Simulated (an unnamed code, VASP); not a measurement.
# Cross-check of InGaP2 between VASP and the unnamed code

Wanted: the spread between two codes on one cell, functional and k mesh. The cell is generated by rule, not measured, and may not be a known phase. The cell is taken from a series of runs on this material, whose earlier steps may have relaxed, scaled, displaced or heated it; both programs get it as it stands.

Method: plane waves, with VASP 6.6.1 beside it; HSE06, in the unnamed code.

The structure was built from a prototype and need not be the compound's stable phase.

## Step 1: The structure

Symmetry: Ima2, No. 46, orthorhombic system. Conventional cell: a = 7.936 Å, b = 7.949 Å, c = 11.208 Å, α = 90.00°, β = 90.00°, γ = 90.00°. Ga has 4 P at 2.32 to 2.40 Å nearest. Ga has 4 P at 2.36 to 2.40 Å nearest. Nearest to In lie 4 P at 2.47 to 2.50 Å. In has 4 P at 2.48 to 2.52 Å nearest. Nearest to P lie 1 Ga at 2.32 Å and 3 In at 2.47 to 2.48 Å. P has 2 Ga at 2.36 Å and 2 In at 2.50 Å nearest. It derives from GaP. Farther neighbours are not listed.

As a file:

```cif
data_structure
_symmetry_space_group_name_H-M 'Ima2'
_symmetry_Int_Tables_number 46
_cell_length_a 7.9359
_cell_length_b 7.9492
_cell_length_c 11.2080
_cell_angle_alpha 90.000
_cell_angle_beta 90.000
_cell_angle_gamma 90.000
_cell_volume 707.04
loop_
_atom_site_label
_atom_site_type_symbol
_atom_site_symmetry_multiplicity
_atom_site_Wyckoff_symbol
_atom_site_fract_x
_atom_site_fract_y
_atom_site_fract_z
_atom_site_occupancy
Ga1 Ga 4 b 0.75000 0.74952 0.24978 1
Ga2 Ga 4 a 0.00000 0.00000 0.00006 1
In1 In 4 a 0.50000 0.00000 0.50090 1
In2 In 4 b 0.25000 0.75061 0.75005 1
P1 P 4 b 0.25000 0.48829 0.86937 1
P2 P 8 c 0.98945 0.76067 0.12502 1
P3 P 4 b 0.25000 0.00963 0.87979 1
```

## Step 2: VASP: single point, HSE06

A single point takes one fixed geometry, so differences don't come from the geometry; what else differs is listed under the comparison.

Lines of VASP's logs that name or quote its potential files are left out.

The run reads the wave functions of an earlier VASP run, which isn't shown here.

Input file INCAR:

```
SYSTEM = InGaP2
PREC = Accurate
ENCUT = 400
EDIFF = 1E-06
NELM = 100
ISMEAR = 0
SIGMA = 0.01
LREAL = .FALSE.
ALGO = Normal
LHFCALC = .TRUE.
AEXX = 0.25
GGA = PE
HFSCREEN = 0.208
LASPH = .TRUE.
NBANDS = 89
PRECFOCK = Fast
LORBIT = 11
LWAVE = .FALSE.
LCHARG = .FALSE.
ISIF = 2
```

Input file POSCAR:

```
InGaP2
1.0
   -0.0047183935      5.6039885875     -5.6162220775
    5.6162220775      5.6039885875      0.0047183935
    5.6115036840      0.0000000000     -5.6115036840
Ga In P
4 4 8
Direct
    0.0002668062      0.9992975432      0.0002178253
    0.5000558480      0.0000558480      0.9999441520
    0.5000558480      0.0000558480      0.4999441520
    0.4992975432      0.5002668062      0.5002178253
    0.0009035670      0.5009035670      0.9990964330
    0.4994471385      0.5006572470      0.9999478073
    0.0009035670      0.5009035670      0.4990964330
    0.0006572470      0.9994471385      0.4999478073
    0.8810838277      0.3576572874      0.8806294424
    0.8643543157      0.8856951228      0.8855263617
    0.3701530773      0.8894193656      0.8702137786
    0.3856951228      0.3643543157      0.8644241998
    0.8643543157      0.8856951228      0.3644241998
    0.8576572874      0.3810838277      0.3806294424
    0.3856951228      0.3643543157      0.3855263617
    0.3894193656      0.8701530773      0.3702137786
```

Input file KPOINTS:

```
Automatic mesh
0
Gamma
2 2 2
0 0 0
```

The projector-augmented-wave data sets are Ga_d, In_d and P (PBE family, release 64).

The run is started by

```sh
$ export OMP_NUM_THREADS=3
$ mpirun -np 1 vasp_std
```

Numbers of over 12 decimals in the logs are rounded to 6 here.

The log of the run:

```text
[banner, memory and clock lines left out]
running    1 mpi-ranks, on    1 nodes
 distrk:  each k-point on    1 cores,    1 groups
 distr:  one band on    1 cores,    1 groups
 Offloading initialized ...    1 GPUs detected
 POSCAR found type information on POSCAR GaInP
 POSCAR found :  3 types and      16 ions
 LDA part: xc-table for (Slater+PW92), standard interpolation
 found WAVECAR, reading the header
 POSCAR, INCAR and KPOINTS ok, starting setup
 FFT: planning ... GRIDC
 FFT: planning ... GRID_SOFT
 FFT: planning ... GRID
 reading WAVECAR
 the WAVECAR file was read successfully
 initial charge from wavefunction
 entering main loop
       N       E                     dE             d eps       ncg     rms          rms(c)
DAV:   1    -0.815694164237E+02   -0.81569E+02   -0.40278E+00  1340   0.201E+01    0.800E+00
DAV:   2    -0.816103428785E+02   -0.40926E-01   -0.65328E-01  1052   0.516E+00    0.673E+00
DAV:   3    -0.816059482239E+02    0.43947E-02   -0.75109E-02  1260   0.163E+00    0.558E+00
DAV:   4    -0.816045040256E+02    0.14442E-02   -0.84648E-03  1124   0.513E-01    0.354E+00
DAV:   5    -0.816039208824E+02    0.58314E-03   -0.10353E-03  1244   0.165E-01    0.230E+00
DAV:   6    -0.816037478769E+02    0.17301E-03   -0.20226E-04  1116   0.750E-02    0.141E+00
DAV:   7    -0.816036907981E+02    0.57079E-04   -0.48496E-05  1132   0.360E-02    0.859E-01
DAV:   8    -0.816036698344E+02    0.20964E-04   -0.92034E-06   924   0.166E-02    0.518E-01
DAV:   9    -0.816036621051E+02    0.77293E-05   -0.42363E-06   876   0.102E-02    0.312E-01
DAV:  10    -0.816036595293E+02    0.25758E-05   -0.11312E-06   596   0.665E-03    0.188E-01
DAV:  11    -0.816036586861E+02    0.84318E-06   -0.73360E-07   580   0.514E-03
   1 F= -.81603659E+02 E0= -.81603659E+02  d E =-.104023E-17
```

From OUTCAR (step 2):

```text
ion  position               nearest neighbor table
   1  0.000  0.999  0.000-   9 2.32  13 2.36  10 2.36  11 2.40
   2  0.500  0.000  1.000-  10 2.36  12 2.36  11 2.40  16 2.40
   3  0.500  0.000  0.500-  13 2.36  15 2.36  16 2.40  11 2.40
   4  0.499  0.500  0.500-  14 2.32  12 2.36  15 2.36  16 2.40
   5  0.001  0.501  0.999-  14 2.47   9 2.47  12 2.50  10 2.50   8 3.96   6 3.96   7 3.97   7 3.97
                             6 3.98   8 3.98
   6  0.499  0.501  1.000-   9 2.48  15 2.50  12 2.50  11 2.52   7 3.96   5 3.96   5 3.98   7 3.98

  LATTYP: Found a body centered orthorhombic cell.
 ALAT       =     7.9358646152
 B/A-ratio  =     1.0016816860
 C/A-ratio  =     1.4123196045

 Subroutine GETGRP returns: Found  4 space group operations
 (whereof  2 operations were pure point group operations)

The static configuration has the point symmetry C_1h.
 The point group associated with its full space group is C_2v.

 Found      5 irreducible k-points:

   k-points           NKPTS =      5   k-points in BZ     NKDIM =      8   number of bands    NBANDS=     89

   dimension x,y,z NGX =    54 NGY =   54 NGZ =   54
   dimension x,y,z NGXF=   108 NGYF=  108 NGZF=  108

   ENCUT  =  400.0 eV  29.40 Ry    5.42 a.u.  12.94 12.94 12.94*2*pi/ulx,y,z

   NELECT =     144.0000    total number of electrons

 k-points in reciprocal lattice and weights: Automatic mesh
   0.00000000  0.00000000  0.00000000       0.125
   0.50000000  0.00000000  0.00000000       0.250
   0.50000000  0.50000000  0.00000000       0.125
   0.00000000  0.00000000  0.50000000       0.250
   0.50000000  0.00000000  0.50000000       0.250

  exchange ACFDT corr.  =         0.00000000  see jH, gK, PRB 81, 115126

 average (electrostatic) potential at core
       1 -57.8756       2 -57.9461       3 -57.9461       4 -57.8756       5 -89.3375
       6 -89.3831       7 -89.3375       8 -89.3831       9 -78.9605      10 -79.1604
      11 -79.3536      12 -79.1604      13 -79.1604      14 -78.9605      15 -79.1604
      16 -79.3536

 E-fermi :   4.9524

 k-point     1 :       0.0000    0.0000    0.0000
  band No.  band energies     occupation
    ...
     68       3.8737      2.00000
     69       3.9395      2.00000
     70       4.8085      2.00000
     71       4.8799      2.00000
     72       4.8940      2.00000
     73       6.7224      0.00000
     74       6.9163      0.00000
     75       7.0852      0.00000
     76       7.1377      0.00000
     77       7.1598      0.00000
    ...

 k-point     2 :       0.5000    0.0000    0.0000
  band No.  band energies     occupation
    ...
     68       3.0184      2.00000
     69       4.0226      2.00000
     70       4.0264      2.00000
     71       4.3661      2.00000
     72       4.3756      2.00000
     73       7.2466      0.00000
     74       7.7685      0.00000
     75       7.8283      0.00000
     76       7.8714      0.00000
     77       8.0113      0.00000
    ...

 k-point     3 :       0.5000    0.5000    0.0000
  band No.  band energies     occupation
    ...
     68       3.1496      2.00000
     69       3.4918      2.00000
     70       3.6059      2.00000
     71       3.6117      2.00000
     72       3.9033      2.00000
     73       7.7413      0.00000
     74       7.8825      0.00000
     75       8.7075      0.00000
     76       8.7552      0.00000
     77       8.8072      0.00000
    ...

  Total        7.4002928      7.4142133      7.4002928      0.0000000      0.0000000     -0.0167695
  in kB       33.5385287     33.6016173     33.5385287      0.0000000      0.0000000     -0.0760002
  external PRESSURE =      33.5595583 kB  Pullay stress =       0.0000000 kB

  energy-cutoff  :      400.00
  volume of cell :      353.52
      direct lattice vectors                 reciprocal lattice vectors
    -0.004718394  5.603988587 -5.616222077    -0.088953086  0.089222166 -0.088953086
     5.616222077  5.603988587  0.004718394     0.088953086  0.089222166  0.088953086
     5.611503684  0.000000000 -5.611503684     0.089102677 -0.089222166 -0.089102677

 POSITION                                       TOTAL-FORCE (eV/Angst)
 -----------------------------------------------------------------------------------
      5.61350      5.60155      0.00199         0.000941     -0.002301      0.000941
      5.60914      2.80262     -8.41961         0.000000      0.001306      0.000000
      2.80339      2.80262     -5.61386         0.000000      0.001306      0.000000
      5.61423      5.60155     -5.60878        -0.000941     -0.002301     -0.000941
      8.41961      2.81212     -5.60914        -0.000000     -0.005856      0.000000
      8.42066      5.60457     -8.41385        -0.004873      0.001576     -0.004873
      5.61386      2.81212     -2.80339        -0.000000     -0.005856      0.000000
      8.41857      5.60457     -2.80443         0.004873      0.001576      0.004873
      6.94618      6.94189     -9.88833         0.000770      0.005930      0.000770
      9.93932      9.80726     -9.81936        -0.001702      0.001587     -0.006226
      9.87664      7.05863     -6.95787         0.007568     -0.003829      0.007568
      6.89519      4.20327     -7.01515         0.001702      0.001587      0.006226
      7.01515      9.80726     -6.89519        -0.006226      0.001587     -0.001702
      4.27211      6.94189     -6.95090        -0.000770      0.005930     -0.000770
      4.20786      4.20327     -4.32781         0.006226      0.001587      0.001702
      6.96259      7.05863     -4.26042        -0.007568     -0.003829     -0.007568
 -----------------------------------------------------------------------------------
    total drift:                               -0.000107      0.000465      0.000064

  FREE ENERGIE OF THE ION-ELECTRON SYSTEM (eV)
  ---------------------------------------------------
  free  energy   TOTEN  =       -81.6036586861 eV

  energy  without entropy=      -81.6036586861  energy(sigma->0) =      -81.60365869

 total charge
# of ion       s       p       d       tot
------------------------------------------
    1        0.812   0.838  10.035  11.685
    2        0.810   0.814  10.028  11.651
    3        0.810   0.814  10.028  11.651
    4        0.812   0.838  10.035  11.685
    5        0.845   0.877   9.927  11.649
    6        0.842   0.861   9.923  11.626
    7        0.845   0.877   9.927  11.649
    8        0.842   0.861   9.923  11.626
    9        1.009   1.588   0.000   2.596
   10        1.008   1.563   0.000   2.571
   11        1.007   1.536   0.000   2.543
   12        1.008   1.563   0.000   2.571
   13        1.008   1.563   0.000   2.571
   14        1.009   1.588   0.000   2.596
   15        1.008   1.563   0.000   2.571
   16        1.007   1.536   0.000   2.543
--------------------------------------------------
tot         14.678  19.281  79.825 113.784

[... 2 further parts left out ...]
```

The run ends at a pressure of 3.36 GPa, with forces up to 0.011 eV/Å.

(Part 1 of 2 ends here.)

[Lines on the potential files, build, host, timing and source positions are cut from VASP's logs without a mark.]

[Logs are printed without paths, hosts, clocks, repeated set-up lines and the standing remarks that a program may print on its own settings, such as how far it seeks lower states.]

[Hosts, paths, dates, database ids (printed as entryN), source tags and the programs' standing remarks are cut or masked in the printed files.]

[VASP runs that did not converge can be left out without a line of their own.]
